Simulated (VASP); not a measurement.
These are PBEsol GGA, VASP's PBE PAW potentials (set 64) (plane waves; VASP) values and carry that method's errors.

The input files of a VASP run:

INCAR:
```
! general
SYSTEM  = TlBr
PREC    = Accurate
ENCUT   = 500   ! plane-wave cut-off (eV)
LREAL   = .FALSE.   ! projection in real space or not
LASPH   = .TRUE.   ! aspherical one-centre terms

! electronic loop
EDIFF   = 1E-6   ! SCF stop (eV)
NELM    = 100   ! most electronic steps
ALGO    = Normal   ! blocked Davidson
LMAXMIX = 4

! smearing
ISMEAR  = 1   ! Methfessel-Paxton
SIGMA   = 0.1   ! width (eV)

! functional
GGA     = PS

! ions
IBRION  = 2
NSW     = 40   ! most ionic steps
ISIF    = 3
EDIFFG  = -0.02
PSTRESS = 450   ! kbar

! output
LWAVE   = .FALSE.
LCHARG  = .FALSE.
```

**KPOINTS**
```
Automatic mesh
0
Gamma
11 11 11
0 0 0
```

**POSCAR**
```
TlBr
1
    3.4226223451     0.0000000000    -0.0000000000
    0.0000000000     3.4226223451     0.0000000000
   -0.0000000000     0.0000000000     3.4226223451
Tl Br
1 1
Direct
  0.0000000000   0.0000000000   0.0000000000
  0.5000000000   0.5000000000   0.5000000000
```

POTCAR, in this order: Tl_d Br (PBE.64 set). Program: vasp_std.

What VASP printed:

OSZICAR:
```
       N       E                     dE             d eps       ncg     rms          rms(c)
DAV:   1     0.962440028792E+02    0.96244E+02   -0.10388E+04  1656   0.128E+03
DAV:   2    -0.219497716172E+01   -0.98439E+02   -0.96383E+02  1982   0.264E+02
DAV:   3    -0.485121027309E+01   -0.26562E+01   -0.26532E+01  1772   0.399E+01
DAV:   4    -0.486228269163E+01   -0.11072E-01   -0.11072E-01  1814   0.304E+00
DAV:   5    -0.486237126505E+01   -0.88573E-04   -0.88574E-04  1790   0.260E-01    0.103E+01
DAV:   6    -0.477233764430E+01    0.90034E-01   -0.16437E-01  1628   0.353E+00    0.626E+00
DAV:   7    -0.476545969205E+01    0.68780E-02   -0.81606E-02  1718   0.214E+00    0.111E+00
DAV:   8    -0.476346189863E+01    0.19978E-02   -0.13955E-02  1634   0.107E+00    0.115E-01
DAV:   9    -0.476350726186E+01   -0.45363E-04   -0.74232E-04  1718   0.222E-01    0.606E-02
DAV:  10    -0.476350255528E+01    0.47066E-05   -0.85335E-05  1744   0.923E-02    0.122E-02
DAV:  11    -0.476350082454E+01    0.17307E-05   -0.12424E-05  1700   0.330E-02    0.508E-03
DAV:  12    -0.476350067606E+01    0.14848E-06   -0.24003E-06  1224   0.155E-02
   1 F= 0.64975490E+01 E0= 0.64976651E+01  d E =0.649755E+01
       N       E                     dE             d eps       ncg     rms          rms(c)
DAV:   1    -0.155603449204E+02   -0.10797E+02   -0.25057E+02  1610   0.151E+02    0.299E+01
DAV:   2    -0.280601523224E+01    0.12754E+02   -0.30667E+01  1592   0.690E+01    0.835E+00
DAV:   3    -0.120137311947E+01    0.16046E+01   -0.32126E+00  1700   0.198E+01    0.355E+00
DAV:   4    -0.114147614693E+01    0.59897E-01   -0.28510E-01  1754   0.517E+00    0.205E+00
DAV:   5    -0.114932473049E+01   -0.78486E-02   -0.26736E-02  1772   0.146E+00    0.756E-01
DAV:   6    -0.115144585042E+01   -0.21211E-02   -0.33723E-03  1802   0.702E-01    0.199E-01
DAV:   7    -0.115138317649E+01    0.62674E-04   -0.41540E-04  1718   0.214E-01    0.593E-02
DAV:   8    -0.115137918962E+01    0.39869E-05   -0.22951E-05  1724   0.443E-02    0.162E-02
DAV:   9    -0.115138031911E+01   -0.11295E-05   -0.34797E-06  1338   0.274E-02    0.364E-03
DAV:  10    -0.115138011694E+01    0.20217E-06   -0.94287E-07   832   0.124E-02
   2 F= 0.73201421E+01 E0= 0.73200516E+01  d E =0.822593E+00
       N       E                     dE             d eps       ncg     rms          rms(c)
DAV:   1    -0.103745545717E+02   -0.92232E+01   -0.12835E+02  1586   0.128E+02    0.143E+01
DAV:   2    -0.509901302399E+01    0.52755E+01   -0.84053E+00  1568   0.299E+01    0.846E+00
DAV:   3    -0.406994421296E+01    0.10291E+01   -0.28980E+00  1580   0.171E+01    0.713E+00
DAV:   4    -0.403636647816E+01    0.33578E-01   -0.87378E-02  1682   0.262E+00    0.187E+00
DAV:   5    -0.403012226092E+01    0.62442E-02   -0.25950E-02  1682   0.193E+00    0.250E-01
DAV:   6    -0.402999888232E+01    0.12338E-03   -0.12544E-03  1658   0.297E-01    0.989E-02
DAV:   7    -0.403000569750E+01   -0.68152E-05   -0.38558E-05  1706   0.518E-02    0.401E-02
DAV:   8    -0.403000028053E+01    0.54170E-05   -0.38101E-05  1574   0.732E-02    0.255E-02
DAV:   9    -0.402999921397E+01    0.10666E-05   -0.59465E-06  1592   0.309E-02    0.538E-03
DAV:  10    -0.402999917372E+01    0.40249E-07   -0.32969E-07   790   0.518E-03
   3 F= 0.63361983E+01 E0= 0.63363283E+01  d E =-.161351E+00
       N       E                     dE             d eps       ncg     rms          rms(c)
DAV:   1    -0.400191416374E+01    0.28085E-01   -0.26465E-02  1598   0.166E+00    0.209E-01
DAV:   2    -0.400074153890E+01    0.11726E-02   -0.21321E-03  1568   0.508E-01    0.963E-02
DAV:   3    -0.400054302056E+01    0.19852E-03   -0.67981E-04  1586   0.273E-01    0.684E-02
DAV:   4    -0.400054265661E+01    0.36395E-06   -0.23691E-05  1676   0.432E-02    0.173E-02
DAV:   5    -0.400054290789E+01   -0.25128E-06   -0.37898E-06  1436   0.244E-02
   4 F= 0.63359286E+01 E0= 0.63360324E+01  d E =-.161620E+00
```

### OUTCAR
```
------------------------ aborting loop because EDIFF is reached ----------------------------------------
  FORCE on cell =-STRESS in cart. coord.  units (eV):
  Direction    XX          YY          ZZ          XY          YZ          ZX
  --------------------------------------------------------------------------------------
  Total       10.3179024     10.3179024     10.3179024      0.0000000      0.0000000     -0.0000000
  in kB      449.1915897    449.1915897    449.1915897      0.0000000      0.0000000     -0.0000000
  external PRESSURE =      -0.8084103 kB  Pullay stress =     450.0000000 kB
  volume of cell :       36.80
      direct lattice vectors                 reciprocal lattice vectors
     3.326264600 -0.000000000  0.000000000     0.300637538 -0.000000000  0.000000000
     0.000000000  3.326264600  0.000000000     0.000000000  0.300637538  0.000000000
    -0.000000000  0.000000000  3.326264600    -0.000000000  0.000000000  0.300637538
  FREE ENERGIE OF THE ION-ELECTRON SYSTEM (eV)
  ---------------------------------------------------
  free  energy   TOTEN  =        -4.0005429079 eV

  energy  without entropy=       -4.0002316907  energy(sigma->0) =       -4.00043917
  enthalpy is  TOTEN    =         6.3359286273 eV   P V=       10.3364715352

 reached required accuracy - stopping structural energy minimisation
```
(Selected blocks of OUTCAR.)

File CONTCAR:
```
TlBr
   1.00000000000000
     3.3262646004457426   -0.0000000000000000    0.0000000000000000
     0.0000000000000000    3.3262646004457426    0.0000000000000000
    -0.0000000000000000    0.0000000000000000    3.3262646004457426
  Tl              Br
     1     1
Direct
     0.0000000000000000    0.0000000000000000    0.0000000000000000
     0.5000000000000000    0.5000000000000000    0.5000000000000000
```

Energy and stress use the plane-wave basis of the starting cell.

The compound is TlBr in the CsCl type structure. This run relaxes it under an external pressure of 45 GPa. Symmetry was kept, so distortions that lower it aren't found.
